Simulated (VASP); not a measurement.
Computed with PBE GGA, VASP's PBE PAW potentials (set 64) (plane waves; VASP).

Input for VASP

**POSCAR**
```
Fe16F
1.0
  5.6674620816   0.0000000000   0.0000000000
  2.8337310408   4.0075009450   0.0000000000
  0.0000000000   0.0000000000  19.8343291717
Fe F
16 1
Cart
  5.6674620816   2.0037504725   6.9115298462
  2.8337310408   2.0037504725   6.9115298462
  4.2505965612   0.0000000000   6.9115298462
  1.4168655204   0.0000000000   6.9115298462
  0.0000000000   0.0000000000   8.9152929507
  2.8337310408   0.0000000000   8.9152929507
  1.4168655204   2.0037504725   8.9152929507
  4.2505965612   2.0037504725   8.9152929507
  5.6674620816   2.0037504725  10.9190362210
  2.8337310408   2.0037504725  10.9190362210
  4.2505965612   0.0000000000  10.9190362210
  1.4168655204   0.0000000000  10.9190362210
  0.0000000000   0.0000000000  12.9227993255
  2.8337310408   0.0000000000  12.9227993255
  1.4168655204   2.0037504725  12.9227993255
  4.2505965612   2.0037504725  12.9227993255
  0.0000000000   0.0000000000  14.7889121857
```

### KPOINTS
```
Automatic
0
Gamma
6 7 1
```

INCAR:
```
# general
SYSTEM  = Fe16F
PREC    = Normal
ENCUT   = 400
LREAL   = .FALSE.
LASPH   = .TRUE.

# electronic loop
EDIFF   = 1E-5
NELM    = 100
NELMIN  = 4
ALGO    = Normal
LMAXMIX = 4

# smearing
ISMEAR  = 1
SIGMA   = 0.1

# functional
GGA     = PE

# spin
ISPIN   = 2
MAGMOM  = 2.5 2.5 2.5 2.5 2.5 2.5 2.5 2.5 2.5 2.5 2.5 2.5 2.5 2.5 2.5 2.5 0.0

# ions
IBRION  = 2
NSW     = 120
ISIF    = 2
EDIFFG  = -0.03

# output
LWAVE   = .TRUE.
LCHARG  = .FALSE.
LORBIT  = 10

# other
LDIPOL  = .TRUE.
IDIPOL  = 3
DIPOL   = 0.5 0.5 0.5
```

POTCAR, in this order: Fe F (PBE.64 set). Program: vasp_std.

Output

OUTCAR:
```
 ion  position               nearest neighbor table
   1  0.750  0.500  0.348-   3 2.45   3 2.45   4 2.45   4 2.45   8 2.45   7 2.45   2 2.83   2 2.83
                             6 2.83   5 2.83
   2  0.250  0.500  0.348-   4 2.45   3 2.45   4 2.45   3 2.45   8 2.45   7 2.45   1 2.83   1 2.83
                             5 2.83   6 2.83
   3  0.750  0.000  0.348-   1 2.45   1 2.45   2 2.45   2 2.45   6 2.45   5 2.45   4 2.83   4 2.83
                             8 2.83   7 2.83
   4  0.250  0.000  0.348-   2 2.45   1 2.45   2 2.45   1 2.45   6 2.45   5 2.45   3 2.83   3 2.83
                             7 2.83   8 2.83
   5  0.000  0.000  0.449-  11 2.45  12 2.45   7 2.45   7 2.45   8 2.45   8 2.45   3 2.45   4 2.45
                            10 2.83   9 2.83   6 2.83   6 2.83   2 2.83   1 2.83
   6  0.500  0.000  0.449-  11 2.45  12 2.45   8 2.45   7 2.45   8 2.45   7 2.45   3 2.45   4 2.45
                             9 2.83  10 2.83   5 2.83   5 2.83   1 2.83   2 2.83
   7  0.000  0.500  0.449-   9 2.45  10 2.45   5 2.45   5 2.45   6 2.45   6 2.45   1 2.45   2 2.45
                            12 2.83  11 2.83   8 2.83   8 2.83   4 2.83   3 2.83
   8  0.500  0.500  0.449-   9 2.45  10 2.45   6 2.45   5 2.45   6 2.45   5 2.45   1 2.45   2 2.45
                            11 2.83  12 2.83   7 2.83   7 2.83   3 2.83   4 2.83
   9  0.750  0.500  0.551-   7 2.45   8 2.45  11 2.45  11 2.45  12 2.45  12 2.45  16 2.45  15 2.45
                             5 2.83   6 2.83  10 2.83  10 2.83  14 2.83  13 2.83
  10  0.250  0.500  0.551-   7 2.45   8 2.45  12 2.45  11 2.45  12 2.45  11 2.45  16 2.45  15 2.45
                             6 2.83   5 2.83   9 2.83   9 2.83  13 2.83  14 2.83
  11  0.750  0.000  0.551-   5 2.45   6 2.45   9 2.45   9 2.45  10 2.45  10 2.45  14 2.45  13 2.45
                             7 2.83   8 2.83  12 2.83  12 2.83  16 2.83  15 2.83
  12  0.250  0.000  0.551-   5 2.45   6 2.45  10 2.45   9 2.45  10 2.45   9 2.45  14 2.45  13 2.45
                             8 2.83   7 2.83  11 2.83  11 2.83  15 2.83  16 2.83
...
```

### OSZICAR
```
...
DAV:   3    -0.129939158502E+03   -0.65240E-02   -0.78119E-02 12931   0.303E+00    0.110E+00
DAV:   4    -0.129929879231E+03    0.92793E-02   -0.36862E-02 13249   0.202E+00    0.525E-01
DAV:   5    -0.129928568570E+03    0.13107E-02   -0.28533E-03 14003   0.746E-01    0.130E-01
DAV:   6    -0.129928922481E+03   -0.35391E-03   -0.10545E-03 13182   0.449E-01    0.263E-01
DAV:   7    -0.129928577390E+03    0.34509E-03   -0.70553E-04 11020   0.403E-01    0.630E-02
DAV:   8    -0.129928620212E+03   -0.42822E-04   -0.16540E-04 12003   0.182E-01    0.749E-02
DAV:   9    -0.129928617068E+03    0.31446E-05   -0.57496E-05  9713   0.118E-01
   9 F= -.12992862E+03 E0= -.12993039E+03  d E =-.293219E-02  mag=    39.8769
       N       E                     dE             d eps       ncg     rms          rms(c)
DAV:   1    -0.129922641993E+03    0.59782E-02   -0.16944E+00  8888   0.374E+00    0.635E-01
DAV:   2    -0.129943734981E+03   -0.21093E-01   -0.81320E-02 13227   0.259E+00    0.143E+00
DAV:   3    -0.129951196208E+03   -0.74612E-02   -0.17911E-01 12572   0.435E+00    0.158E+00
DAV:   4    -0.129939799349E+03    0.11397E-01   -0.11243E-01 13140   0.366E+00    0.116E+00
DAV:   5    -0.129930513974E+03    0.92854E-02   -0.13440E-02 13375   0.178E+00    0.201E-01
DAV:   6    -0.129930639170E+03   -0.12520E-03   -0.14867E-03 11932   0.388E-01    0.126E-01
DAV:   7    -0.129930620049E+03    0.19122E-04   -0.41248E-04  9578   0.230E-01    0.887E-02
DAV:   8    -0.129930661454E+03   -0.41405E-04   -0.12758E-04 12708   0.124E-01    0.109E-01
DAV:   9    -0.129930638511E+03    0.22943E-04   -0.19054E-04 11261   0.229E-01    0.102E-01
DAV:  10    -0.129930600569E+03    0.37942E-04   -0.91164E-05 10212   0.161E-01    0.268E-02
DAV:  11    -0.129930625780E+03   -0.25212E-04   -0.18559E-05  5650   0.594E-02    0.331E-02
DAV:  12    -0.129930627835E+03   -0.20545E-05   -0.13735E-05  5027   0.570E-02
  10 F= -.12993063E+03 E0= -.12993240E+03  d E =-.201077E-02  mag=    39.8880
       N       E                     dE             d eps       ncg     rms          rms(c)
DAV:   1    -0.129928089795E+03    0.25360E-02   -0.59547E-01  8888   0.222E+00    0.378E-01
DAV:   2    -0.129937577756E+03   -0.94880E-02   -0.35043E-02 13680   0.176E+00    0.974E-01
DAV:   3    -0.129937125395E+03    0.45236E-03   -0.70061E-02 12656   0.275E+00    0.873E-01
DAV:   4    -0.129933657750E+03    0.34676E-02   -0.31592E-02 13313   0.203E+00    0.661E-01
DAV:   5    -0.129930828613E+03    0.28291E-02   -0.42171E-03 13262   0.101E+00    0.121E-01
DAV:   6    -0.129930864232E+03   -0.35619E-04   -0.52895E-04 12087   0.231E-01    0.786E-02
DAV:   7    -0.129930869574E+03   -0.53417E-05   -0.12366E-04  9381   0.119E-01    0.584E-02
DAV:   8    -0.129930904792E+03   -0.35218E-04   -0.58934E-05 10451   0.125E-01    0.802E-02
DAV:   9    -0.129930900222E+03    0.45696E-05   -0.56360E-05  9772   0.141E-01
  11 F= -.12993090E+03 E0= -.12993268E+03  d E =-.228315E-02  mag=    39.8979
       N       E                     dE             d eps       ncg     rms          rms(c)
DAV:   1    -0.129929481855E+03    0.14229E-02   -0.38608E-01  8888   0.184E+00    0.332E-01
DAV:   2    -0.129932628049E+03   -0.31462E-02   -0.11496E-02 12743   0.940E-01    0.553E-01
DAV:   3    -0.129933794741E+03   -0.11667E-02   -0.14794E-02 11897   0.156E+00    0.658E-01
DAV:   4    -0.129934363507E+03   -0.56877E-03   -0.19889E-02 12580   0.147E+00    0.568E-01
DAV:   5    -0.129931436994E+03    0.29265E-02   -0.84248E-03 12356   0.108E+00    0.122E-01
DAV:   6    -0.129931443350E+03   -0.63565E-05   -0.33544E-04 12482   0.222E-01    0.827E-02
DAV:   7    -0.129931426508E+03    0.16842E-04   -0.10889E-04  9710   0.117E-01    0.508E-02
DAV:   8    -0.129931453515E+03   -0.27006E-04   -0.99135E-05 10842   0.158E-01    0.737E-02
DAV:   9    -0.129931447539E+03    0.59759E-05   -0.69338E-05  9561   0.141E-01
  12 F= -.12993145E+03 E0= -.12993326E+03  d E =-.547317E-03  mag=    39.9140
       N       E                     dE             d eps       ncg     rms          rms(c)
DAV:   1    -0.129930631907E+03    0.82161E-03   -0.15155E-01  8918   0.116E+00    0.212E-01
DAV:   2    -0.129932353627E+03   -0.17217E-02   -0.61396E-03 13133   0.724E-01    0.423E-01
DAV:   3    -0.129933922665E+03   -0.15690E-02   -0.17227E-02 12390   0.141E+00    0.558E-01
DAV:   4    -0.129932173930E+03    0.17487E-02   -0.12421E-02 12176   0.124E+00    0.350E-01
DAV:   5    -0.129931390659E+03    0.78327E-03   -0.15529E-03 12841   0.582E-01    0.908E-02
DAV:   6    -0.129931375043E+03    0.15615E-04   -0.14393E-04 11744   0.140E-01    0.436E-02
DAV:   7    -0.129931376034E+03   -0.99035E-06   -0.40204E-05  8539   0.560E-02
  13 F= -.12993138E+03 E0= -.12993322E+03  d E =-.475812E-03  mag=    39.9248
       N       E                     dE             d eps       ncg     rms          rms(c)
DAV:   1    -0.129931219362E+03    0.15568E-03   -0.43176E-02  8928   0.622E-01    0.120E-01
DAV:   2    -0.129932153250E+03   -0.93389E-03   -0.21369E-03 14447   0.579E-01    0.334E-01
DAV:   3    -0.129931963000E+03    0.19025E-03   -0.41265E-03 12927   0.845E-01    0.248E-01
DAV:   4    -0.129931784004E+03    0.17900E-03   -0.38590E-03 12941   0.666E-01    0.220E-01
DAV:   5    -0.129931506340E+03    0.27766E-03   -0.96524E-04 13009   0.339E-01    0.719E-02
DAV:   6    -0.129931489503E+03    0.16837E-04   -0.54118E-05  8726   0.983E-02    0.161E-02
DAV:   7    -0.129931506451E+03   -0.16949E-04   -0.15619E-05  5286   0.408E-02    0.226E-02
DAV:   8    -0.129931512763E+03   -0.63116E-05   -0.97348E-06  5101   0.403E-02
  14 F= -.12993151E+03 E0= -.12993334E+03  d E =-.612541E-03  mag=    39.9300
       N       E                     dE             d eps       ncg     rms          rms(c)
DAV:   1    -0.129930837105E+03    0.66935E-03   -0.16471E-01  8898   0.115E+00    0.278E-01
DAV:   2    -0.129932669777E+03   -0.18327E-02   -0.46242E-03 12936   0.766E-01    0.489E-01
DAV:   3    -0.129933519237E+03   -0.84946E-03   -0.11653E-02 12403   0.133E+00    0.553E-01
DAV:   4    -0.129934567444E+03   -0.10482E-02   -0.17664E-02 12675   0.140E+00    0.560E-01
DAV:   5    -0.129931725013E+03    0.28424E-02   -0.64672E-03 12862   0.959E-01    0.812E-02
DAV:   6    -0.129931776937E+03   -0.51924E-04   -0.24866E-04 12868   0.206E-01    0.796E-02
DAV:   7    -0.129931749437E+03    0.27499E-04   -0.75433E-05  9280   0.103E-01    0.507E-02
DAV:   8    -0.129931747252E+03    0.21853E-05   -0.47121E-05  9150   0.119E-01
  15 F= -.12993175E+03 E0= -.12993364E+03  d E =-.234489E-03  mag=    39.9398
       N       E                     dE             d eps       ncg     rms          rms(c)
DAV:   1    -0.129931522978E+03    0.22646E-03   -0.38421E-02  8923   0.564E-01    0.134E-01
DAV:   2    -0.129931780566E+03   -0.25759E-03   -0.72956E-04 12754   0.282E-01    0.152E-01
DAV:   3    -0.129932836857E+03   -0.10563E-02   -0.36467E-03 12378   0.804E-01    0.352E-01
DAV:   4    -0.129932005852E+03    0.83101E-03   -0.45124E-03 12399   0.746E-01    0.208E-01
DAV:   5    -0.129931737075E+03    0.26878E-03   -0.83039E-04 11989   0.312E-01    0.465E-02
DAV:   6    -0.129931745086E+03   -0.80115E-05   -0.48517E-05  8219   0.902E-02
  16 F= -.12993175E+03 E0= -.12993366E+03  d E =-.232323E-03  mag=    39.9468
       N       E                     dE             d eps       ncg     rms          rms(c)
DAV:   1    -0.129931566691E+03    0.17038E-03   -0.61580E-02  8898   0.737E-01    0.162E-01
DAV:   2    -0.129933596561E+03   -0.20299E-02   -0.49979E-03 14035   0.907E-01    0.494E-01
DAV:   3    -0.129932742556E+03    0.85401E-03   -0.10126E-02 12975   0.124E+00    0.327E-01
DAV:   4    -0.129932493133E+03    0.24942E-03   -0.68852E-03 13963   0.855E-01    0.310E-01
DAV:   5    -0.129931849727E+03    0.64341E-03   -0.17066E-03 13354   0.453E-01    0.489E-02
DAV:   6    -0.129931868474E+03   -0.18747E-04   -0.89938E-05 11582   0.984E-02    0.357E-02
DAV:   7    -0.129931873809E+03   -0.53343E-05   -0.26228E-05  6654   0.597E-02
  17 F= -.12993187E+03 E0= -.12993380E+03  d E =-.128723E-03  mag=    39.9551
```

### OUTCAR
```
------------------------ aborting loop because EDIFF is reached ----------------------------------------
  FORCE on cell =-STRESS in cart. coord.  units (eV):
  Direction    XX          YY          ZZ          XY          YZ          ZX
  --------------------------------------------------------------------------------------
  Total       -4.1220896     -2.8624822     -1.4956894      0.0000000      0.0000000      0.0000000
  in kB      -14.6604817    -10.1806055     -5.3195172      0.0000000      0.0000000      0.0000000
  external PRESSURE =     -10.0535348 kB  Pullay stress =       0.0000000 kB
  volume of cell :      450.48
      direct lattice vectors                 reciprocal lattice vectors
     5.667462082  0.000000000  0.000000000     0.176445821 -0.124766034  0.000000000
     2.833731041  4.007500945  0.000000000     0.000000000  0.249532068  0.000000000
     0.000000000  0.000000000 19.834329172     0.000000000  0.000000000  0.050417637
 POSITION                                       TOTAL-FORCE (eV/Angst)
 -----------------------------------------------------------------------------------
      5.66746      2.00176      6.89930        -0.000000     -0.001656     -0.006578
      2.83373      2.00574      6.89930        -0.000000      0.001656     -0.006578
      4.25241      0.00000      6.90821         0.000180      0.000000     -0.003626
      1.41505      0.00000      6.90821        -0.000180      0.000000     -0.003626
      0.00000      0.00000      8.89785        -0.000000      0.000000     -0.008792
      2.83373      0.00000      8.90129        -0.000000      0.000000     -0.001519
      1.41687      2.00375      8.89304        -0.000000      0.000000     -0.006669
      4.25060      2.00375      8.89304        -0.000000      0.000000     -0.006669
      5.66746      1.99169     10.91550        -0.000000      0.005850      0.010430
      2.83373      2.01581     10.91550         0.000000     -0.005850      0.010430
      4.26474      0.00000     10.92496        -0.018345      0.000000     -0.002068
      4.23645      4.00750     10.92496         0.018345      0.000000     -0.002068
      0.00000      0.00000     13.09621        -0.000000      0.000000     -0.012778
      2.83373      0.00000     12.81917        -0.000000      0.000000      0.004470
      1.41687      2.00375     12.89421        -0.000000      0.000000      0.007962
      4.25060      2.00375     12.89421        -0.000000      0.000000      0.007962
      0.00000      0.00000     14.87858        -0.000000      0.000000      0.019715
 -----------------------------------------------------------------------------------
    total drift:                               -0.000065     -0.000093      0.005200
  FREE ENERGIE OF THE ION-ELECTRON SYSTEM (eV)
  ---------------------------------------------------
  free  energy   TOTEN  =      -129.9318738088 eV

  energy  without entropy=     -129.9376607043  energy(sigma->0) =     -129.93380277

 total charge

# of ion       s       p       d       tot
------------------------------------------
    1        0.477   0.399   6.218   7.093
    2        0.477   0.399   6.218   7.093
    3        0.478   0.400   6.219   7.097
    4        0.478   0.400   6.219   7.097
    5        0.483   0.533   6.250   7.266
    6        0.480   0.527   6.251   7.258
    7        0.482   0.530   6.249   7.261
    8        0.482   0.530   6.249   7.261
    9        0.482   0.531   6.255   7.269
   10        0.482   0.531   6.255   7.269
   11        0.482   0.530   6.246   7.258
   12        0.482   0.530   6.246   7.258
   13        0.478   0.502   6.221   7.201
   14        0.487   0.410   6.254   7.151
   15        0.471   0.393   6.221   7.085
   16        0.471   0.393   6.221   7.085
   17        1.781   4.297   0.000   6.078
--------------------------------------------------
tot          9.453  11.834  99.791 121.078

 magnetization (x)

# of ion       s       p       d       tot
------------------------------------------
    1       -0.006  -0.015   2.597   2.576
    2       -0.006  -0.015   2.597   2.576
    3       -0.005  -0.016   2.594   2.573
    4       -0.005  -0.016   2.594   2.573
    5       -0.016  -0.055   2.375   2.304
    6       -0.016  -0.057   2.416   2.343
    7       -0.015  -0.055   2.419   2.348
    8       -0.015  -0.055   2.419   2.348
    9       -0.016  -0.055   2.385   2.314
   10       -0.016  -0.055   2.385   2.314
   11       -0.013  -0.056   2.360   2.291
   12       -0.013  -0.056   2.360   2.291
   13       -0.009   0.006   2.446   2.442
   14       -0.001  -0.015   2.614   2.597
   15       -0.000  -0.010   2.726   2.716
   16       -0.000  -0.010   2.726   2.716
   17        0.002   0.135   0.000   0.137
--------------------------------------------------
tot         -0.151  -0.397  40.012  39.464

 reached required accuracy - stopping structural energy minimisation
```
(Selected blocks of OUTCAR.)

CONTCAR:
```
Fe16F
   1.00000000000000
     5.6674620816000001    0.0000000000000000    0.0000000000000000
     2.8337310408000000    4.0075009450000003    0.0000000000000000
     0.0000000000000000    0.0000000000000000   19.8343291716999985
  Fe              F
    16     1
Direct
     0.7502477831392720    0.4995044337214561    0.3478461537748133
     0.2497522168607281    0.5004955662785439    0.3478461537748133
     0.7503204769694677    0.0000000000000000    0.3482958667129621
     0.2496795230305323    0.0000000000000000    0.3482958667129621
     0.0000000000000000    0.0000000000000000    0.4486087908212769
     0.5000000000000000    0.0000000000000000    0.4487822102150010
     0.0000000000000000    0.5000000000000000    0.4483658749573447
     0.5000000000000000    0.5000000000000000    0.4483658749573447
     0.7515052183003561    0.4969895633992878    0.5503335100758308
     0.2484947816996439    0.5030104366007123    0.5503335100758308
     0.7524959604188475    0.0000000000000000    0.5508106207416805
     0.2475040395811525    1.0000000000000000    0.5508106207416805
     0.0000000000000000    0.0000000000000000    0.6602801833787226
     0.5000000000000000    0.0000000000000000    0.6463124571945755
     0.0000000000000000    0.5000000000000000    0.6500957635912049
     0.5000000000000000    0.5000000000000000    0.6500957635912049
     0.0000000000000000    0.0000000000000000    0.7501427786827486
```

The cell was held fixed and only the atoms moved. The moments were started parallel, and other spin orders were not tried in this run.

The cell is a thin slab with vacuum, built from Fe (bcc): (110) face, F adsorbed on top of an Fe atom. Symmetry keeps F on this site, so the run doesn't show whether it is the preferred one or even a minimum.
